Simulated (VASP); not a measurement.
Calculation: PBE GGA, VASP's PBE PAW potentials (set 64) (plane waves; VASP 6.6.1).

VASP ran on this input.

INCAR:
```
SYSTEM = MnAs
PREC = Accurate
ENCUT = 300
EDIFF = 1E-6
NELM = 100
ALGO = Normal
LREAL = .FALSE.
LASPH = .TRUE.
ISMEAR = -1
SIGMA = 0.1
GGA = PE
LMAXMIX = 4
LWAVE = .FALSE.
LCHARG = .FALSE.
ISIF = 2
ISPIN = 2
LORBIT = 11
```

### POSCAR
```
MnAs
1
    3.6332340000     0.0000000000     0.0000000000
   -1.8166170000     3.1464730000     0.0000000000
    0.0000000000     0.0000000000     5.5419650000
Mn As
2 2
Direct
  0.0000000000   0.0000000000   0.0000000000
  0.0000000000   0.0000000000   0.5000000000
  0.6666670000   0.3333330000   0.7500000000
  0.3333330000   0.6666670000   0.2500000000
```

File KPOINTS:
```
Automatic mesh
0
Gamma
7 7 4
0 0 0
```

POTCAR, in this order: Mn_pv As (PBE.64 set). Program: vasp_std. The INCAR's line for the spin-polarised start is left out here.

Output

**OUTCAR**
```
 ion  position               nearest neighbor table
   1  0.000  0.000  0.000-   3 2.51   4 2.51   3 2.51   4 2.51   3 2.51   4 2.51   2 2.77   2 2.77
  LATTYP: Found a hexagonal cell.
 ALAT       =     3.6332340000
 C/A-ratio  =     1.5253531702
 Subroutine PRICEL returns:
 Original cell was already a primitive cell.
 Subroutine GETGRP returns: Found 24 space group operations
The static configuration has the point symmetry D_3d.
 The point group associated with its full space group is D_6h.
The dynamic configuration has the point symmetry D_3d.
The overall configuration has the point symmetry D_3d.
 Subroutine INISYM returns: Found 24 space group operations
 Subroutine IBZKPT returns following result:
 Found     24 irreducible k-points:

 Following reciprocal coordinates:
            Coordinates               Weight
  0.000000  0.000000  0.000000      1.000000
  0.142857  0.000000  0.000000      6.000000
  0.285714  0.000000  0.000000      6.000000
  0.428571  0.000000  0.000000      6.000000
  0.142857  0.142857  0.000000      6.000000
  0.285714  0.142857  0.000000     12.000000
  0.428571  0.142857  0.000000      6.000000
...
```

File OSZICAR:
```
       N       E                     dE             d eps       ncg     rms          rms(c)
DAV:   1     0.252486367351E+03    0.25249E+03   -0.15358E+04  2890   0.105E+03
DAV:   2    -0.164655177928E+02   -0.26895E+03   -0.25783E+03  2588   0.333E+02
DAV:   3    -0.304140475713E+02   -0.13949E+02   -0.13654E+02  2868   0.838E+01
DAV:   4    -0.306473548078E+02   -0.23331E+00   -0.23278E+00  2744   0.104E+01
DAV:   5    -0.306501308122E+02   -0.27760E-02   -0.27756E-02  2800   0.128E+00    0.191E+01
DAV:   6    -0.310935471806E+02   -0.44342E+00   -0.31376E+01  2632   0.582E+01    0.190E+01
DAV:   7    -0.282943311477E+02    0.27992E+01   -0.13477E+01  2590   0.408E+01    0.540E+00
DAV:   8    -0.283310324714E+02   -0.36701E-01   -0.87182E-01  2660   0.535E+00    0.265E+00
DAV:   9    -0.283220553463E+02    0.89771E-02   -0.10251E-01  2666   0.274E+00    0.113E+00
DAV:  10    -0.283239814531E+02   -0.19261E-02   -0.11695E-02  2660   0.803E-01    0.428E-01
DAV:  11    -0.283247686558E+02   -0.78720E-03   -0.28179E-03  2702   0.412E-01    0.123E-01
DAV:  12    -0.283248384871E+02   -0.69831E-04   -0.31713E-04  2838   0.160E-01    0.416E-02
DAV:  13    -0.283248359739E+02    0.25133E-05   -0.34800E-05  2620   0.376E-02    0.178E-02
DAV:  14    -0.283248400423E+02   -0.40685E-05   -0.55968E-06  2646   0.142E-02    0.534E-03
DAV:  15    -0.283248397572E+02    0.28513E-06   -0.80293E-07  1460   0.606E-03
   1 F= -.28324840E+02 E0= -.28279338E+02  d E =-.910033E-01  mag=     5.6251
```

File OUTCAR:
```
------------------------ aborting loop because EDIFF is reached ----------------------------------------
  FORCE on cell =-STRESS in cart. coord.  units (eV):
  Direction    XX          YY          ZZ          XY          YZ          ZX
  --------------------------------------------------------------------------------------
  Total        0.2072214      0.2072214     -0.1862432      0.0000000     -0.0000000      0.0000000
  in kB        5.2403947      5.2403949     -4.7098812      0.0000000     -0.0000000      0.0000000
  external PRESSURE =       1.9236361 kB  Pullay stress =       0.0000000 kB
  volume of cell :       63.36
      direct lattice vectors                 reciprocal lattice vectors
     3.633234000  0.000000000  0.000000000     0.275236883  0.158908085  0.000000000
    -1.816617000  3.146473000  0.000000000     0.000000000  0.317816171  0.000000000
     0.000000000  0.000000000  5.541965000     0.000000000  0.000000000  0.180441414
 POSITION                                       TOTAL-FORCE (eV/Angst)
 -----------------------------------------------------------------------------------
      0.00000      0.00000      0.00000        -0.000000      0.000000      0.000000
      0.00000      0.00000      2.77098        -0.000000      0.000000      0.000000
      1.81662      1.04882      4.15647        -0.000000      0.000000      0.000000
     -0.00000      2.09765      1.38549         0.000000      0.000000     -0.000000
 -----------------------------------------------------------------------------------
    total drift:                                0.000000     -0.000000      0.000000
  FREE ENERGIE OF THE ION-ELECTRON SYSTEM (eV)
  ---------------------------------------------------
  free  energy   TOTEN  =       -28.3248397572 eV

  energy  without entropy=      -28.2338364492  energy(sigma->0) =      -28.27933810

 total charge

# of ion       s       p       d       tot
------------------------------------------
    1        0.292   6.269   5.115  11.676
    2        0.292   6.269   5.115  11.676
    3        1.217   1.539   0.063   2.818
    4        1.217   1.539   0.063   2.818
--------------------------------------------------
tot          3.018  15.616  10.356  28.990

 magnetization (x)

# of ion       s       p       d       tot
------------------------------------------
    1        0.031   0.024   2.825   2.880
    2        0.031   0.024   2.825   2.880
    3        0.002  -0.124   0.007  -0.115
    4        0.002  -0.124   0.007  -0.115
--------------------------------------------------
tot          0.066  -0.199   5.663   5.530
```
(Selected blocks of OUTCAR.)

At this cut-off the stress carries a Pulay error, which pulls relaxed volumes low. The run has a spin-polarised start. Other spin orders were not tried in this run.

The structure comes from a computed database's MnAs entry; how it stands against other phases isn't given here. The cell was not relaxed at this level: it is the entry's lattice scaled by 0.98, which makes its volume 5.9 % smaller than the entry's.
